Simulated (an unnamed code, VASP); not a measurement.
# Cross-check of SnS2 between VASP and the unnamed code, part 2 of 2

One calculation is typed for both programs; each brings its own data sets. How far apart do they land? Of the first pair: The structure shown is the start of the unnamed-code relaxation below; VASP solves that cell, so the two are compared at the walk's first step.

VASP 6.6.1 and the unnamed code.

So far: Set-up; the unnamed code: relaxation, PBE with D3(BJ); VASP: single point, PBE with D3(BJ), start cell, pair 1.

**3. VASP: single point, PBE with D3(BJ), start cell, pair 1 (continued)**

Level of this step: PBE with D3(BJ); plane waves and PAW (S, Sn_d) (VASP).

Numbers of over 12 decimals in the logs are rounded to 6 here.

From OUTCAR (step 3):

```text
ion  position               nearest neighbor table
   1  0.333  0.667  0.000-   3 2.62   3 2.62   3 2.62
   2  0.667  0.333  0.502-   3 2.62   3 2.62   3 2.62
   3  0.000  0.000  0.251-   1 2.62   2 2.62   1 2.62   1 2.62   2 2.62   2 2.62

  LATTYP: Found a hexagonal cell.
 ALAT       =     3.7550000000
 C/A-ratio  =     1.5712383489

 Subroutine GETGRP returns: Found 12 space group operations
 (whereof  6 operations were pure point group operations)

The static configuration has the point symmetry C_3v.
 The point group associated with its full space group is D_3d.

 Found     35 irreducible k-points:

   k-points           NKPTS =     35   k-points in BZ     NKDIM =     35   number of bands    NBANDS=     19

   dimension x,y,z NGX =    24 NGY =   24 NGZ =   40
   dimension x,y,z NGXF=    48 NGYF=   48 NGZF=   80

   ENCUT  =  400.0 eV  29.40 Ry    5.42 a.u.   6.12  6.12  9.62*2*pi/ulx,y,z

   NELECT =      26.0000    total number of electrons

 k-points in reciprocal lattice and weights: Automatic mesh
   0.00000000  0.00000000  0.00000000       0.004
   0.12500000  0.00000000  0.00000000       0.023
   0.25000000  0.00000000  0.00000000       0.023
   0.37500000  0.00000000  0.00000000       0.023
   0.50000000  0.00000000  0.00000000       0.012
   0.12500000  0.12500000  0.00000000       0.023
   0.25000000  0.12500000  0.00000000       0.047
   0.37500000  0.12500000  0.00000000       0.047
   0.25000000  0.25000000  0.00000000       0.023
[...]
0.25000000  0.25000000  0.50000000       0.023
   0.37500000  0.25000000  0.50000000       0.023

 average (electrostatic) potential at core
       1 -86.3790       2 -86.3790       3-102.4662

 E-fermi :   4.7798

 k-point     1 :       0.0000    0.0000    0.0000
  band No.  band energies     occupation
    ...
      9       3.3900      2.00000
     10       3.3900      2.00000
     11       3.6213      2.00000
     12       3.6213      2.00000
     13       4.1747      2.00000
     14       5.5217      0.00000
     15       7.5177      0.00000
     16       9.2618      0.00000
     17       9.2618      0.00000
     18      13.1520      0.00000
    ...

 k-point     2 :       0.1250    0.0000    0.0000
  band No.  band energies     occupation
    ...
      9       2.1897      2.00000
     10       2.8927      2.00000
     11       3.0764      2.00000
     12       3.8459      2.00000
     13       4.1547      2.00000
     14       6.3105      0.00000
     15       8.1684      0.00000
     16       9.0310      0.00000
     17       9.5336      0.00000
     18      12.3716      0.00000
    ...

 k-point     3 :       0.2500    0.0000    0.0000
  band No.  band energies     occupation
    ...
      9       0.8668      2.00000
     10       2.0470      2.00000
     11       2.2586      2.00000
     12       3.8816      2.00000
     13       3.9555      2.00000
     14       6.3819      0.00000
     15       8.5105      0.00000
     16       9.9454      0.00000
     17      10.0906      0.00000
     18      11.2156      0.00000
    ...

 Edisp (eV)   -0.92134

  Total      -1.89271    -1.89271    -1.12440     0.00000     0.00000     0.00000
  in kB     -42.09123   -42.09122   -25.00504     0.00000     0.00000     0.00000
  external pressure =      -36.40 kB  Pullay stress =        0.00 kB

  energy-cutoff  :      400.00
  volume of cell :       72.04
      direct lattice vectors                 reciprocal lattice vectors
     3.755000000  0.000000000  0.000000000     0.266311585  0.153755084  0.000000000
    -1.877500000  3.251925000  0.000000000     0.000000000  0.307510167  0.000000000
     0.000000000  0.000000000  5.900000000     0.000000000  0.000000000  0.169491525

 POSITION                                       TOTAL-FORCE (eV/Angst)
 -----------------------------------------------------------------------------------
     -0.00000      2.16795      0.00000        -0.000000      0.000000      0.264830
      1.87750      1.08397      2.96000         0.000000     -0.000000     -0.264830
      0.00000      0.00000      1.48000        -0.000000      0.000000     -0.000000
 -----------------------------------------------------------------------------------
    total drift:                                0.000000     -0.000000     -0.000019

  FREE ENERGIE OF THE ION-ELECTRON SYSTEM (eV)
  ---------------------------------------------------
  free  energy   TOTEN  =       -14.0901609569 eV

  energy  without entropy=      -14.0901609569  energy(sigma->0) =      -14.09016096

 total charge
# of ion       s       p       d       tot
------------------------------------------
    1        1.367   2.310   0.000   3.677
    2        1.367   2.310   0.000   3.677
    3        1.029   0.975  10.112  12.117
--------------------------------------------------
tot          3.764   5.595  10.112  19.471

[... 3 further parts left out ...]
```

The run ends at a pressure of -3.64 GPa, with forces up to 0.26 eV/Å.

**4. Comparison**

Known differences besides the potentials themselves: fixed occupations in the unnamed code, narrow Gaussian smearing in VASP; the cutoff is 420 eV in the unnamed code and 400 eV in VASP. Total energies have different zeros and are not compared.

Forces (eV/Å; atoms numbered as in POSCAR):

```
atom       unnamed x, y, z          VASP x, y, z
  S1   0.000, 0.000, 0.261   0.000, 0.000, 0.265
  S2  0.000, 0.000, -0.261  0.000, 0.000, -0.265
 Sn3   0.000, 0.000, 0.000   0.000, 0.000, 0.000
```

The forces differ by 1.9 meV/Å r.m.s., which is 1.6 % of the r.m.s. force of 0.125 eV/Å (both taken over all components).

**5. The unnamed code: relaxation, PBE with D3(BJ)**

This run makes the geometry at which the two programs are then compared. The cell compared in this pair holds 69.28 Å³, against 72.04 Å³ for the pair before.

The structure compared here is the end of the unnamed-code relaxation.

This is the run of step 2 again, met here at its other cell.

**6. VASP: single point, PBE with D3(BJ), cell relaxed in part, pair 2**

The same cell, functional and mesh now go to VASP, with its own data sets.

File INCAR:

```
SYSTEM = SnS2
PREC = Accurate
ENCUT = 500
EDIFF = 1E-06
NELM = 120
ISMEAR = 0
SIGMA = 0.01
LREAL = .FALSE.
ALGO = Normal
GGA = PE
IVDW = 12
NBANDS = 19
LORBIT = 11
LWAVE = .FALSE.
LCHARG = .FALSE.
ISIF = 2
LASPH = .TRUE.
GGA_COMPAT = .FALSE.
EFERMI = MIDGAP
```

File POSCAR:

```
SnS2
1.0
    3.7550000000      0.0000000000      0.0000000000
   -1.8775000000      3.2519253912      0.0000000000
    0.0000000000      0.0000000000      5.6735024973
S Sn
2 1
Direct
    0.3333333333      0.6666666667      0.9956804416
    0.6666666667      0.3333333333      0.5060144737
    0.0000000000      0.0000000000      0.2508474576
```

File KPOINTS:

```
Automatic mesh
0
Gamma
8 8 4
0 0 0
```

PAW data sets: S and Sn_d (PBE family, release 64).

The run is started by

```console
> mpirun -np 1 vasp_std
```

What it wrote:

```text
[... set-up lines as in an earlier step ...]
 entering main loop
       N       E                     dE             d eps       ncg     rms          rms(c)
DAV:   1     0.208795509657E+03    0.20880E+03   -0.12422E+04  1345   0.162E+03
DAV:   2     0.105177297369E+02   -0.19828E+03   -0.19243E+03  1394   0.394E+02
DAV:   3    -0.128649942366E+02   -0.23383E+02   -0.22789E+02  1690   0.121E+02
DAV:   4    -0.136371359037E+02   -0.77214E+00   -0.77072E+00  1615   0.231E+01
[...]
DAV:  10    -0.131433995519E+02   -0.93381E-05   -0.33926E-04  1708   0.129E-01    0.718E-02
DAV:  11    -0.131434613011E+02   -0.61749E-04   -0.86573E-05  1450   0.572E-02    0.275E-02
DAV:  12    -0.131434604427E+02    0.85840E-06   -0.37256E-06  1713   0.143E-02
   1 F= -.14105114E+02 E0= -.14105114E+02  d E =0.000000E+00
```

Parts of OUTCAR (step 6):

```text
 Edisp (eV)   -0.96165

  Total      -1.38171    -1.38171    -0.02854     0.00000     0.00000     0.00000
  in kB     -31.95403   -31.95403    -0.66006     0.00000     0.00000     0.00000
  external pressure =      -21.52 kB  Pullay stress =        0.00 kB

 POSITION                                       TOTAL-FORCE (eV/Angst)
 -----------------------------------------------------------------------------------
     -0.00000      2.16795      5.64900        -0.000000      0.000000      0.003725
      1.87750      1.08398      2.87087        -0.000000     -0.000000     -0.003725
      0.00000      0.00000      1.42318         0.000000      0.000000      0.000000
 -----------------------------------------------------------------------------------
    total drift:                                0.000000      0.000000      0.000036

  FREE ENERGIE OF THE ION-ELECTRON SYSTEM (eV)
  ---------------------------------------------------
  free  energy   TOTEN  =       -14.1051138350 eV

  energy  without entropy=      -14.1051138350  energy(sigma->0) =      -14.10511383

[... 1 part as in an earlier step ...]

[... 2 further parts left out ...]
[key lines of the parts left out:]
E-fermi :   5.3597
```

The run ends at a pressure of -2.15 GPa, with forces up to 0.0037 eV/Å.

**7. Comparison**

What differs besides the data sets and the points named for the pairs above, as far as they apply: the cutoff is 420 eV in the unnamed code and 500 eV in VASP; the unnamed code's pressure holds a Pulay correction, VASP's none. Total energies have different zeros and are not compared.

The two programs side by side:

```csv
quantity,unnamed code,VASP,difference
pressure (GPa),-2.06,-2.15,+0.10
gap on the k mesh (eV),1.045,1.059,-0.014
```

The largest component of a force difference here is 5 meV/Å. A gap on the mesh is an upper bound, since the band edges may lie between its points.

**8. What came out**

```
r.m.s. force difference (single point, PBE with D3(BJ), start cell, pair 1)                   : 1.9 meV/Å
difference in gap on the k mesh (single point, PBE with D3(BJ), cell relaxed in part, pair 2) : -0.014 eV
```

**Reading.** The difference in gap on the k mesh is -0.014 eV (single point, PBE with D3(BJ), cell relaxed in part, pair 2), within the 0.08 eV picked in this series as the mark of a large difference. How closely two codes agree says nothing of how well the functional describes the real material.

[Lines on the potential files, build, host, timing and source positions are cut from VASP's logs without a mark.]

[Logs are printed without paths, hosts, clocks, repeated set-up lines and the standing remarks that a program may print on its own settings, such as how far it seeks lower states.]

[Hosts, paths, dates, database ids (printed as entryN), source tags and the programs' standing remarks are cut or masked in the printed files.]

[VASP runs that did not converge can be left out without a line of their own.]
